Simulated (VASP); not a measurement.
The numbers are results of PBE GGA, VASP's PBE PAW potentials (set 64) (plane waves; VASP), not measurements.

Input for VASP

**INCAR**
```
SYSTEM=Te54
PREC=Normal; ENCUT=300; LREAL=Auto
ISYM=0
EDIFF=1E-5; NELM=100; NELMIN=4
ALGO=Fast
ISMEAR=-1; SIGMA=0.0776
GGA=PE
RANDOM_SEED=771904 0 0
IBRION=0; NSW=200; ISIF=2
POTIM=2.5; TEBEG=900; TEEND=900
MDALGO=2; SMASS=0
LWAVE=.False.; LCHARG=.False.
```

### POSCAR
```
Te54
1
    6.6900000000   -11.5874190000     0.0000000000
    6.6900000000    11.5874190000     0.0000000000
    0.0000000000     0.0000000000    11.8600000000
Te
54
Direct
  0.0000000000   0.0876670000   0.3333340000
  0.2456670000   0.2456670000   0.0000000000
  0.0876670000   0.0000000000   0.1666660000
  0.0000000000   0.0876670000   0.8333340000
  0.2456670000   0.2456670000   0.5000000000
  0.0876670000   0.0000000000   0.6666660000
  0.0000000000   0.4210000000   0.3333340000
  0.2456670000   0.5790000000   0.0000000000
  0.0876670000   0.3333330000   0.1666660000
  0.0000000000   0.4210000000   0.8333340000
  0.2456670000   0.5790000000   0.5000000000
  0.0876670000   0.3333330000   0.6666660000
  0.0000000000   0.7543330000   0.3333340000
  0.2456670000   0.9123330000   0.0000000000
  0.0876670000   0.6666670000   0.1666660000
  0.0000000000   0.7543330000   0.8333340000
  0.2456670000   0.9123330000   0.5000000000
  0.0876670000   0.6666670000   0.6666660000
  0.3333330000   0.0876670000   0.3333340000
  0.5790000000   0.2456670000   0.0000000000
  0.4210000000   0.0000000000   0.1666660000
  0.3333330000   0.0876670000   0.8333340000
  0.5790000000   0.2456670000   0.5000000000
  0.4210000000   0.0000000000   0.6666660000
  0.3333330000   0.4210000000   0.3333340000
  0.5790000000   0.5790000000   0.0000000000
  0.4210000000   0.3333330000   0.1666660000
  0.3333330000   0.4210000000   0.8333340000
  0.5790000000   0.5790000000   0.5000000000
  0.4210000000   0.3333330000   0.6666660000
  0.3333330000   0.7543330000   0.3333340000
  0.5790000000   0.9123330000   0.0000000000
  0.4210000000   0.6666670000   0.1666660000
  0.3333330000   0.7543330000   0.8333340000
  0.5790000000   0.9123330000   0.5000000000
  0.4210000000   0.6666670000   0.6666660000
  0.6666670000   0.0876670000   0.3333340000
  0.9123330000   0.2456670000   0.0000000000
  0.7543330000   0.0000000000   0.1666660000
  0.6666670000   0.0876670000   0.8333340000
  0.9123330000   0.2456670000   0.5000000000
  0.7543330000   0.0000000000   0.6666660000
  0.6666670000   0.4210000000   0.3333340000
  0.9123330000   0.5790000000   0.0000000000
  0.7543330000   0.3333330000   0.1666660000
  0.6666670000   0.4210000000   0.8333340000
  0.9123330000   0.5790000000   0.5000000000
  0.7543330000   0.3333330000   0.6666660000
  0.6666670000   0.7543330000   0.3333340000
  0.9123330000   0.9123330000   0.0000000000
  0.7543330000   0.6666670000   0.1666660000
  0.6666670000   0.7543330000   0.8333340000
  0.9123330000   0.9123330000   0.5000000000
  0.7543330000   0.6666670000   0.6666660000
```

**KPOINTS**
```
Automatic mesh
0
Gamma
1 1 1
0 0 0
```

POTCAR, in this order: Te (PBE.64 set). Program: vasp_gam.

Output

File OSZICAR:
```
...
DAV:   1    -0.156051911471E+03    0.70507E-01   -0.11222E-02   656   0.141E+00    0.102E-01
RMM:   2    -0.156053227429E+03   -0.13160E-02   -0.13480E-02   425   0.142E-01    0.331E-02
RMM:   3    -0.156053535258E+03   -0.30783E-03   -0.30656E-03   511   0.683E-02    0.492E-02
RMM:   4    -0.156053587647E+03   -0.52389E-04   -0.55344E-04   443   0.266E-02    0.369E-02
RMM:   5    -0.156053595576E+03   -0.79284E-05   -0.99066E-05   319   0.117E-02
    188 T=  1213. E= -.16026879E+03 F= -.15605360E+03 E0= -.15569302E+03  EK= 0.83088E+01 SP= -.13E+02 SK= 0.93E-03
       N       E                     dE             d eps       ncg     rms          rms(c)
DAV:   1    -0.155974781313E+03    0.78806E-01   -0.15837E-02   664   0.139E+00    0.125E-01
RMM:   2    -0.155975888000E+03   -0.11067E-02   -0.11201E-02   399   0.148E-01    0.290E-02
RMM:   3    -0.155976176084E+03   -0.28808E-03   -0.27639E-03   507   0.727E-02    0.566E-02
RMM:   4    -0.155976222158E+03   -0.46074E-04   -0.49311E-04   442   0.250E-02    0.426E-02
RMM:   5    -0.155976228606E+03   -0.64476E-05   -0.74559E-05   308   0.107E-02
    189 T=  1193. E= -.16026854E+03 F= -.15597623E+03 E0= -.15561497E+03  EK= 0.81745E+01 SP= -.12E+02 SK= 0.15E-01
       N       E                     dE             d eps       ncg     rms          rms(c)
DAV:   1    -0.155889782046E+03    0.86440E-01   -0.13980E-02   654   0.138E+00    0.738E-02
RMM:   2    -0.155890782069E+03   -0.10000E-02   -0.10101E-02   400   0.135E-01    0.186E-02
RMM:   3    -0.155891039157E+03   -0.25709E-03   -0.24653E-03   510   0.663E-02    0.581E-02
RMM:   4    -0.155891082364E+03   -0.43207E-04   -0.46084E-04   435   0.239E-02    0.522E-02
RMM:   5    -0.155891087767E+03   -0.54034E-05   -0.62343E-05   302   0.972E-03
    190 T=  1163. E= -.16026800E+03 F= -.15589109E+03 E0= -.15552894E+03  EK= 0.79689E+01 SP= -.12E+02 SK= 0.44E-01
       N       E                     dE             d eps       ncg     rms          rms(c)
DAV:   1    -0.155799225633E+03    0.91857E-01   -0.96020E-03   662   0.136E+00    0.396E-02
RMM:   2    -0.155799937772E+03   -0.71214E-03   -0.71993E-03   412   0.115E-01    0.379E-02
RMM:   3    -0.155800131026E+03   -0.19325E-03   -0.18705E-03   514   0.553E-02    0.715E-02
RMM:   4    -0.155800165485E+03   -0.34459E-04   -0.36445E-04   422   0.205E-02    0.718E-02
RMM:   5    -0.155800168931E+03   -0.34466E-05   -0.43684E-05   282   0.795E-03
    191 T=  1125. E= -.16026731E+03 F= -.15580017E+03 E0= -.15543694E+03  EK= 0.77044E+01 SP= -.12E+02 SK= 0.82E-01
       N       E                     dE             d eps       ncg     rms          rms(c)
DAV:   1    -0.155705089122E+03    0.95076E-01   -0.13985E-02   656   0.133E+00    0.644E-02
RMM:   2    -0.155706267964E+03   -0.11788E-02   -0.11905E-02   401   0.147E-01    0.619E-02
RMM:   3    -0.155706571554E+03   -0.30359E-03   -0.29229E-03   507   0.725E-02    0.107E-01
RMM:   4    -0.155706622158E+03   -0.50603E-04   -0.53488E-04   439   0.261E-02    0.118E-01
RMM:   5    -0.155706629259E+03   -0.71015E-05   -0.79779E-05   310   0.108E-02
    192 T=  1080. E= -.16026701E+03 F= -.15570663E+03 E0= -.15534216E+03  EK= 0.73967E+01 SP= -.12E+02 SK= 0.12E+00
       N       E                     dE             d eps       ncg     rms          rms(c)
DAV:   1    -0.155610637650E+03    0.95985E-01   -0.11979E-02   680   0.130E+00    0.296E-01
RMM:   2    -0.155611552128E+03   -0.91448E-03   -0.93726E-03   396   0.139E-01    0.128E-01
RMM:   3    -0.155611794592E+03   -0.24246E-03   -0.23890E-03   504   0.690E-02    0.397E-02
RMM:   4    -0.155611835016E+03   -0.40423E-04   -0.44958E-04   452   0.243E-02    0.286E-02
RMM:   5    -0.155611839286E+03   -0.42706E-05   -0.60463E-05   303   0.101E-02
    193 T=  1031. E= -.16026624E+03 F= -.15561184E+03 E0= -.15524598E+03  EK= 0.70617E+01 SP= -.12E+02 SK= 0.16E+00
       N       E                     dE             d eps       ncg     rms          rms(c)
DAV:   1    -0.155517338676E+03    0.94496E-01   -0.71388E-03   678   0.126E+00    0.125E-01
RMM:   2    -0.155518032974E+03   -0.69430E-03   -0.72504E-03   401   0.117E-01    0.547E-02
RMM:   3    -0.155518222026E+03   -0.18905E-03   -0.19458E-03   511   0.579E-02    0.632E-02
RMM:   4    -0.155518255016E+03   -0.32990E-04   -0.35820E-04   445   0.211E-02    0.573E-02
RMM:   5    -0.155518257253E+03   -0.22367E-05   -0.48235E-05   281   0.873E-03
    194 T=   980. E= -.16026601E+03 F= -.15551826E+03 E0= -.15515084E+03  EK= 0.67140E+01 SP= -.12E+02 SK= 0.18E+00
       N       E                     dE             d eps       ncg     rms          rms(c)
DAV:   1    -0.155425866688E+03    0.92388E-01   -0.71347E-03   672   0.124E+00    0.117E-01
RMM:   2    -0.155426554612E+03   -0.68792E-03   -0.71137E-03   409   0.113E-01    0.401E-02
RMM:   3    -0.155426739758E+03   -0.18515E-03   -0.19354E-03   512   0.555E-02    0.459E-02
RMM:   4    -0.155426773695E+03   -0.33937E-04   -0.36552E-04   436   0.206E-02    0.323E-02
RMM:   5    -0.155426776855E+03   -0.31598E-05   -0.51242E-05   290   0.861E-03
    195 T=   929. E= -.16026571E+03 F= -.15542678E+03 E0= -.15505777E+03  EK= 0.63670E+01 SP= -.11E+02 SK= 0.20E+00
       N       E                     dE             d eps       ncg     rms          rms(c)
DAV:   1    -0.155338666540E+03    0.88107E-01   -0.90331E-03   680   0.120E+00    0.110E-01
RMM:   2    -0.155339224346E+03   -0.55781E-03   -0.57135E-03   397   0.105E-01    0.398E-02
RMM:   3    -0.155339372882E+03   -0.14854E-03   -0.15416E-03   514   0.521E-02    0.420E-02
RMM:   4    -0.155339397602E+03   -0.24720E-04   -0.26728E-04   427   0.184E-02    0.280E-02
RMM:   5    -0.155339399340E+03   -0.17377E-05   -0.40343E-05   279   0.783E-03
    196 T=   881. E= -.16026571E+03 F= -.15533940E+03 E0= -.15496868E+03  EK= 0.60322E+01 SP= -.11E+02 SK= 0.20E+00
       N       E                     dE             d eps       ncg     rms          rms(c)
DAV:   1    -0.155257058796E+03    0.82339E-01   -0.10472E-02   656   0.117E+00    0.137E-01
RMM:   2    -0.155257849491E+03   -0.79070E-03   -0.80262E-03   393   0.124E-01    0.406E-02
RMM:   3    -0.155258057015E+03   -0.20752E-03   -0.20507E-03   511   0.614E-02    0.452E-02
RMM:   4    -0.155258091155E+03   -0.34140E-04   -0.37336E-04   443   0.216E-02    0.317E-02
RMM:   5    -0.155258094937E+03   -0.37826E-05   -0.53495E-05   289   0.911E-03
    197 T=   835. E= -.16026580E+03 F= -.15525809E+03 E0= -.15488571E+03  EK= 0.57193E+01 SP= -.11E+02 SK= 0.19E+00
       N       E                     dE             d eps       ncg     rms          rms(c)
DAV:   1    -0.155184083091E+03    0.74008E-01   -0.61792E-03   680   0.114E+00    0.618E-02
RMM:   2    -0.155184563920E+03   -0.48083E-03   -0.49136E-03   401   0.965E-02    0.181E-02
RMM:   3    -0.155184701857E+03   -0.13794E-03   -0.13899E-03   512   0.475E-02    0.496E-02
RMM:   4    -0.155184724639E+03   -0.22782E-04   -0.24753E-04   415   0.176E-02    0.453E-02
RMM:   5    -0.155184726834E+03   -0.21948E-05   -0.30559E-05   278   0.688E-03
    198 T=   793. E= -.16026635E+03 F= -.15518473E+03 E0= -.15481069E+03  EK= 0.54357E+01 SP= -.11E+02 SK= 0.17E+00
       N       E                     dE             d eps       ncg     rms          rms(c)
DAV:   1    -0.155118953170E+03    0.65771E-01   -0.88235E-03   670   0.111E+00    0.631E-02
RMM:   2    -0.155119622806E+03   -0.66964E-03   -0.68856E-03   398   0.114E-01    0.267E-02
RMM:   3    -0.155119810923E+03   -0.18812E-03   -0.18339E-03   508   0.570E-02    0.685E-02
RMM:   4    -0.155119842602E+03   -0.31679E-04   -0.33851E-04   417   0.205E-02    0.680E-02
RMM:   5    -0.155119846547E+03   -0.39454E-05   -0.46790E-05   280   0.842E-03
    199 T=   757. E= -.16026672E+03 F= -.15511985E+03 E0= -.15474428E+03  EK= 0.51862E+01 SP= -.10E+02 SK= 0.14E+00
       N       E                     dE             d eps       ncg     rms          rms(c)
DAV:   1    -0.155064092954E+03    0.55750E-01   -0.54296E-03   680   0.108E+00    0.707E-02
RMM:   2    -0.155064388154E+03   -0.29520E-03   -0.31596E-03   416   0.750E-02    0.718E-02
RMM:   3    -0.155064475511E+03   -0.87357E-04   -0.87567E-04   507   0.359E-02    0.880E-02
RMM:   4    -0.155064491803E+03   -0.16292E-04   -0.15700E-04   375   0.138E-02    0.112E-01
RMM:   5    -0.155064492178E+03   -0.37570E-06   -0.42142E-05   283   0.843E-03
    200 T=   726. E= -.16026677E+03 F= -.15506449E+03 E0= -.15468763E+03  EK= 0.49744E+01 SP= -.10E+02 SK= 0.10E+00
```

File OUTCAR:
```
------------------------ aborting loop because EDIFF is reached ----------------------------------------
  FORCE on cell =-STRESS in cart. coord.  units (eV):
  Direction    XX          YY          ZZ          XY          YZ          ZX
  --------------------------------------------------------------------------------------
  Total       22.1565776     20.6301987     35.6926381     -5.3371877     -0.6982855     -2.3812923
  in kB       19.3057086     17.9757277     31.1000951     -4.6504561     -0.6084377     -2.0748933
  external PRESSURE =      22.7938438 kB  Pullay stress =       0.0000000 kB
  kinetic pressure (ideal gas correction) =      2.95 kB
  total pressure  =     25.74 kB
  Total+kin.    21.103      20.963      35.159      -4.811      -0.971      -2.729
  volume of cell :     1838.77
      direct lattice vectors                 reciprocal lattice vectors
     6.690000000-11.587419000  0.000000000     0.074738416 -0.043150248  0.000000000
     6.690000000 11.587419000  0.000000000     0.074738416  0.043150248  0.000000000
     0.000000000  0.000000000 11.860000000     0.000000000  0.000000000  0.084317032
 POSITION                                       TOTAL-FORCE (eV/Angst)
 -----------------------------------------------------------------------------------
      7.41374     -9.62635      5.38407        -0.062383      0.395579      0.115581
      4.01466     -0.45077     11.48835        -0.436884      0.450508      0.338622
      1.83454      0.02886      2.25132        -0.285232      0.432549     -0.280396
      0.68403      1.16252      9.95784         0.379916     -0.119267     -0.459509
      3.18087     -0.48114      5.36683        -0.096514      0.017185      0.044541
      6.74472     10.06939      7.86047         1.986124      0.985348     -0.777359
      3.28684      5.41749      3.52482         0.222922      0.100476      0.150645
      5.24965      2.94443     11.34968         0.638015     -0.446996      0.858390
      7.99370     -8.71167      0.61641         0.616531      0.253128     -0.009887
      3.61881      4.39228      9.79523        -0.778978      1.126492      0.165791
      5.81184      2.03335      6.52298        -0.573104      1.737683     -0.396973
      3.05993      2.83868      7.60666        -0.903637     -0.267047     -0.637256
     11.94932     -1.40561      3.46237         0.184139     -0.128521      0.559685
      8.08434      7.94499      0.97371        -0.912271      0.518730     -0.766792
      5.40075      6.81455      2.22617         0.589497     -0.440007      0.350867
      5.33647      8.95287      9.76064        -1.440295     -0.247024      1.713249
      6.86021      7.64446      4.93430         0.328170     -0.236921     -0.212652
      5.56789      6.78116      8.09150        -0.479911     -0.502911     -0.902952
      2.89590     -3.14374      3.37347         0.241324      0.217880      1.115466
      5.63907     -3.91285      0.69299         0.287502     -0.781635     -1.156180
      9.91446      5.79799      1.85372         0.333919     -0.552833      0.627589
      2.38029     -3.07182     10.26433         0.552189      0.286510     -0.132535
      5.16734     -4.82375      6.55552        -0.239953     -0.129905      0.304527
      8.84012      6.96554      7.38979        -0.029180     -0.014924      0.114607
      3.67000      1.96130      3.35597        -0.220031     -0.294646      0.010015
      8.10908      1.33292     11.04108         0.007667     -0.240002      0.972575
      5.35072     -1.62417      2.04768        -0.432162      0.870178      0.481978
      5.10392      0.72956      8.82785        -0.046856     -0.802926      1.002402
      7.22632      0.18910      5.33550         1.253620     -1.642685     -0.283664
      3.82347     -1.72366      7.94729         0.242081     -0.421709     -0.731553
      7.39476      3.87939      3.90468         0.113423      1.263013      0.075983
     10.26794      3.17874      0.28489        -0.329832      0.030245     -0.284147
      6.87722      1.61315      2.67509        -0.235812     -0.634152     -0.839066
      7.22145      5.21957     11.49323        -0.221137      0.130057     -0.314134
      9.76134      3.29488      5.98149        -0.604717      0.356644     -1.129886
      7.53160      4.19853      8.02785         0.031238      0.209750      0.080673
      5.22764     -6.69760      3.91978        -0.113003     -0.494357     -0.359727
      7.01040     -6.93937     10.33876         0.030677      0.636992      0.091549
      5.59557     -9.20864      2.17488         0.240447      0.131540      0.880449
      4.03425     -6.73181      9.63068         0.090592      0.116166      0.164752
      7.89683     -6.41060      6.15473         0.550736     -0.137180      0.272701
      5.40737     -8.22781      7.33757         1.219638     -0.292570      0.568947
      6.93160     -3.00573      5.06666         0.137305      0.317243     -0.062576
     10.07288     -4.51090     11.60713         0.395031      0.140298      0.832862
      8.04088     -4.16797      2.77128         0.132723     -0.568667     -0.196828
      7.52384     -1.71954     11.40038        -0.080151      0.053609     -0.407955
      9.62105     -3.81291      6.36470        -0.052485     -0.484016      0.106483
      8.47398     -4.13831      9.37916        -0.709497     -0.120659     -0.509800
      9.95809      0.78529      3.45906        -0.111265      0.006494     -0.448840
     12.61672     -0.04960      0.04346        -0.214812     -0.910060      0.119485
     10.07782     -1.81437      1.34376        -0.498684      0.036568     -0.074570
      9.36211      1.36807      8.49791         0.201807      0.062988      0.174401
     11.76633     -0.00297      6.44064        -0.645223      0.309743     -0.738919
      8.37535     -1.12537      7.99372        -0.320038     -0.199139     -0.235086
 -----------------------------------------------------------------------------------
    total drift:                               -0.066814      0.082840     -0.054428
  FREE ENERGIE OF THE ION-ELECTRON SYSTEM (eV)
  ---------------------------------------------------
  free  energy   TOTEN  =      -155.0644921784 eV

  energy  without entropy=     -154.3107765080  energy(sigma->0) =     -154.68763434
  ENERGY OF THE ELECTRON-ION-THERMOSTAT SYSTEM (eV)
  ---------------------------------------------------
% ion-electron   TOTEN  =      -155.064492  see above
  kinetic energy EKIN   =         4.974404
  kin. lattice  EKIN_LAT=         0.000000  (temperature  726.10 K)
  nose potential ES     =       -10.279147
  nose kinetic   EPS    =         0.102461
  ---------------------------------------------------
  total energy   ETOTAL =      -160.266775 eV
```
(Selected blocks of OUTCAR.)

File CONTCAR:
```
Te54
   1.00000000000000
     6.6900000000000004  -11.5874190000000006    0.0000000000000000
     6.6900000000000004   11.5874190000000006    0.0000000000000000
     0.0000000000000000    0.0000000000000000   11.8599999999999994
  Te
    54
Direct
    -0.0305290050424312    0.1387119423815006    0.4539685882250957
     0.3194997321113437    0.2805983139133789   -0.0313364196599141
     0.1358654077243489    0.1383564470334350    0.1898245698299539
     0.0009602536832638    0.1012865519885538    0.8396156300314145
     0.2584944254461347    0.2169715301926976    0.4525150556609859
     0.0695928066145214   -0.0614140183986505    0.6627712458525612
     0.0118872801159813    0.4794190142203688    0.2972020220804591
     0.2652978116690550    0.5194032674132016   -0.0430289975009822
    -0.0266531392999373    0.2215254950699241    0.0519740328916811
     0.0809360232977914    0.4599917647380780    0.8259049187434164
     0.3466281812158845    0.5221071298996062    0.5499981523193537
     0.1062042141176675    0.3511840968251470    0.6413709518879043
    -0.0462739642691037    0.8324208105879490    0.2919364943596677
     0.2613823168670364    0.9470387277270175    0.0821001537427118
     0.1095939264121258    0.6976928674032442    0.1877036519996843
     0.0125207518536922    0.7851576219061124    0.8229880004678704
     0.1828612017472903    0.8425815906108047    0.4160457941631954
     0.1235263476512399    0.7087435770086898    0.6822513145932982
     0.3520883438398390    0.0807816554933054    0.2844409624308533
     0.5902954335784885    0.2526141496891854    0.0584310465145936
     0.4908066547524303   -0.0088238999676132    0.1562999337733435
     0.3104487653785103    0.0453489285462980    0.8654582575568566
     0.5943447354722333    0.1780528436231298    0.5527417151402826
     0.3601317046843895   -0.0387391322692230    0.6230853272915303
     0.1896594317499150    0.3589206208780454    0.2829654603167832
     0.5485443193174672    0.6635756335158103   -0.0690491459577781
     0.4699875864786874    0.3298207379185852    0.1726547091450158
     0.3499783890739150    0.4129400327744532    0.7443378093730989
     0.5319240972740915    0.5482438978557145    0.4498731326314613
     0.3601360533979701    0.2113837159910804    0.6700914953163345
     0.3852762331555488    0.7200694813394151    0.3292312892426222
     0.6302459657354759    0.9045726761000189    0.0240213918375785
     0.4443843946325328    0.5836003823871219    0.2255556800521988
     0.3144939483067414    0.7649452361519937    0.9690748006248230
     0.5873721779051160    0.8717221859597368    0.5043418801414835
     0.3817321411160046    0.7440676804785080    0.6768844991906925
     0.6797082434817752    0.1017024015761746    0.3305044662901990
     0.8233817143325565    0.2245104413682474   -0.1282664728153846
     0.8155592975496988    0.0208491558646377    0.1833790575041420
     0.5919929609106803    0.0110340944197881    0.8120304476398656
     0.8668152061154137    0.3135772056569359    0.5189489712041846
     0.7591706803348067    0.0491063234314118    0.6186820923663449
     0.6477549072801571    0.3883588650489359    0.4272053478847334
     0.9474774572189290    0.5581842307160563   -0.0213215092317484
     0.7808118922287486    0.4211137872233859    0.2336658984888962
     0.6365179662386160    0.4881212005671159    0.9612464855374836
     0.8835904790287415    0.5545342686519084    0.5366526216644185
     0.8119012599335010    0.4547627504379935    0.7908227058901184
     0.7103664996534964    0.7781374797608527    0.2916580762501842
     0.9450939807551507    0.9408137501268551    0.0036641144902863
     0.8314907355987973    0.6749095016543096    0.1133018038688827
     0.6406764891306548    0.7587418163895706    0.7165183937215803
     0.8795251208745014    0.8792691781537409    0.5430555704285771
     0.6745201615685180    0.5773999919654520    0.6740065245071042
```

The cell is a supercell, built from Te (trig). Its lattice is the typed one, not relaxed at this level.
